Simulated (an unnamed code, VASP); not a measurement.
# AlGaAs2 (AlAs/GaAs(110) interface) in two plane-wave programs, part 2 of 2

Aim: how closely do two programs agree when they are given the same cell, functional and k mesh? Of the first pair: The structure shown is the start of the unnamed-code relaxation below; VASP solves that cell, so the two are compared at the walk's first step.

VASP 6.6.1 and the unnamed code.

So far. Step 3 (VASP: single point, PBEsol, start cell, pair 1): The run ends at a pressure of 0.36 GPa, with forces up to 0.030 eV/Å.

**6. VASP: single point, PBEsol, cell relaxed in part, pair 2**

Level of this step: PBEsol; plane waves and PAW (Al, As, Ga_d) (VASP).

The same cell, functional, mesh and smearing now go to VASP, with its own data sets.

INCAR

```
SYSTEM = AlGaAs2
PREC = Accurate
ENCUT = 500
EDIFF = 1E-06
NELM = 120
ISMEAR = -1
SIGMA = 0.01
LREAL = Auto
ALGO = Normal
GGA = PS
NBANDS = 128
LORBIT = 11
LWAVE = .FALSE.
LCHARG = .FALSE.
ISIF = 2
LASPH = .TRUE.
GGA_COMPAT = .FALSE.
EFERMI = MIDGAP
KPAR = 4
```

POSCAR

```
AlGaAs2
1.0
    3.9972746340      0.0000000000      0.0000000000
    0.0000000000      5.6530000000      0.0000000000
    0.0000000000      0.0000000000     32.1068489758
Al As Ga
8 16 8
Direct
    0.0000000000      0.9999031066      0.9999832293
    0.5000000000      0.4999543581      0.0626115198
    0.0000000000      0.0000569677      0.1253050840
    0.5000000000      0.5001273185      0.1879287546
    0.0000000000      0.0001273185      0.2505891244
    0.5000000000      0.5000569677      0.3132127950
    0.0000000000      0.9999543581      0.3759063592
    0.5000000000      0.4999031066      0.4385346497
    0.5000000000      0.7492639072      0.9999920390
    0.0000000000      0.2489335291      0.0626552502
    0.5000000000      0.7491001957      0.1252676912
    0.0000000000      0.2491310809      0.1879437510
    0.5000000000      0.7491310809      0.2505741280
    0.0000000000      0.2491001957      0.3132501878
    0.5000000000      0.7489335291      0.3758626288
    0.0000000000      0.2492639072      0.4385258400
    0.5000000000      0.7500919776      0.5010084852
    0.0000000000      0.2506576838      0.5633881011
    0.5000000000      0.7502908750      0.6257656280
    0.0000000000      0.2502252072      0.6880678918
    0.5000000000      0.7502252072      0.7504499872
    0.0000000000      0.2502908750      0.8127522510
    0.5000000000      0.7506576838      0.8751297779
    0.0000000000      0.2500919776      0.9375093938
    0.0000000000      0.0004669086      0.5011303190
    0.5000000000      0.5008033536      0.5634122768
    0.0000000000      0.0005307574      0.6257072795
    0.5000000000      0.5004627731      0.6880951355
    0.0000000000      0.0004627731      0.7504227435
    0.5000000000      0.5005307574      0.8128105995
    0.0000000000      0.0008033536      0.8751056022
    0.5000000000      0.5004669086      0.9373875600
```

KPOINTS

```
Automatic mesh
0
Gamma
8 6 1
0 0 0
```

PAW data sets: Al, As and Ga_d (PBE family, release 64).

Started as:

```sh
mpirun -np 4 vasp_std
```

The program printed:

```text
[banner, memory and clock lines left out]
running    4 mpi-ranks, on    1 nodes
[...]
[... a notice as in an earlier step ...]

 LDA part: xc-table for (Slater+PW92), standard interpolation
 POSCAR, INCAR and KPOINTS ok, starting setup
[...]
entering main loop
       N       E                     dE             d eps       ncg     rms          rms(c)
DAV:   1     0.199588731969E+04    0.19959E+04   -0.77747E+04  5136   0.180E+03
DAV:   2     0.264307897017E+03   -0.17316E+04   -0.16685E+04  5720   0.500E+02
DAV:   3    -0.116347740554E+03   -0.38066E+03   -0.35280E+03  6440   0.179E+02
DAV:   4    -0.154523350398E+03   -0.38176E+02   -0.37493E+02  6328   0.548E+01
[...]
DAV:  14    -0.153225184596E+03    0.17422E-06   -0.19139E-05  6616   0.636E-02    0.387E-03
DAV:  15    -0.153225186622E+03   -0.20258E-05   -0.15467E-05  5128   0.201E-02    0.111E-03
DAV:  16    -0.153225187001E+03   -0.37924E-06   -0.36639E-06  4024   0.118E-02
   1 F= -.15322519E+03 E0= -.15322519E+03  d E =-.168978E-20
```

Hardware: 4 MPI ranks of Intel Xeon Platinum 8375C at 2.90GHz (Ice Lake), shared host.

OUTCAR, selected parts (step 6):

```text
  Total        2.9307669      2.3328874      1.0359365      0.0000000      0.0000000      0.0000000
  in kB        6.4721892      5.1518557      2.2877210      0.0000000      0.0000000      0.0000000
  external PRESSURE =       4.6372553 kB  Pullay stress =       0.0000000 kB

 POSITION                                       TOTAL-FORCE (eV/Angst)
 -----------------------------------------------------------------------------------
      0.00000      5.65245     32.10631         0.000000     -0.003188      0.003073
      1.99864      2.82624      2.01026         0.000000     -0.002840      0.000623
      0.00000      0.00032      4.02315         0.000000     -0.001352      0.003083
      1.99864      2.82722      6.03380         0.000000     -0.000255     -0.000809
      0.00000      0.00072      8.04563         0.000000     -0.000255      0.000809
      1.99864      2.82682     10.05628         0.000000     -0.001352     -0.003083
      0.00000      5.65274     12.06917         0.000000     -0.002840     -0.000623
      1.99864      2.82595     14.07997         0.000000     -0.003188     -0.003073
      1.99864      4.23559     32.10659         0.000000      0.000784     -0.007021
      0.00000      1.40722      2.01166         0.000000      0.003206     -0.001064
      1.99864      4.23466      4.02195         0.000000      0.001084     -0.000408
      0.00000      1.40834      6.03428         0.000000     -0.001849     -0.000035
      1.99864      4.23484      8.04515         0.000000     -0.001849      0.000035
      0.00000      1.40816     10.05748         0.000000      0.001084      0.000408
[...]
-----------------------------------------------------------------------------------
    total drift:                                0.000000      0.004628     -0.000768

  FREE ENERGIE OF THE ION-ELECTRON SYSTEM (eV)
  ---------------------------------------------------
  free  energy   TOTEN  =      -153.2251870013 eV

  energy  without entropy=     -153.2251870013  energy(sigma->0) =     -153.22518700

[... 1 part as in an earlier step ...]

[... 2 further parts left out ...]
[key lines of the parts left out:]
E-fermi :   4.4206
```

The run ends at a pressure of 0.46 GPa, with forces up to 0.012 eV/Å.

**7. Side by side**

What differs besides the data sets and the points named for the pairs above, as far as they apply: the data sets hold 368 valence electrons in the unnamed code (on its default PAW (the set named soft_2) files) and 208 in VASP; the cutoff is 420 eV in the unnamed code and 500 eV in VASP (PREC = Accurate, projectors in real space). Total energies have different zeros and are not compared.

Both answers:

```csv
quantity,unnamed code,VASP,difference
pressure (GPa),0.25,0.46,-0.22
gap on the k mesh (eV),0.863,0.876,-0.014
```

The largest component of a force difference here is 6 meV/Å. A gap on the mesh is an upper bound, since the band edges may lie between its points.

**8. Summary of results**

| Quantity | Value |
| --- | --- |
| r.m.s. force difference (single point, PBEsol, start cell, pair 1) | 3.9 meV/Å |
| difference in gap on the k mesh (single point, PBEsol, cell relaxed in part, pair 2) | -0.014 eV |

In words: The r.m.s. force difference is 3.9 meV/Å (single point, PBEsol, start cell, pair 1), within the 12 meV/Å picked in this series as the mark of a large difference. The data sets hold unlike numbers of valence electrons (368 in the unnamed code and 208 in VASP), so part of the differences may come from the potentials. How closely two codes agree says nothing of how well the functional describes the real material.

[Lines on the potential files, build, host, timing and source positions are cut from VASP's logs without a mark.]

[Logs are printed without paths, hosts, clocks, repeated set-up lines and the standing remarks that a program may print on its own settings, such as how far it seeks lower states.]

[Hosts, paths, dates, database ids (printed as entryN), source tags and the programs' standing remarks are cut or masked in the printed files.]

[VASP runs that did not converge can be left out without a line of their own.]
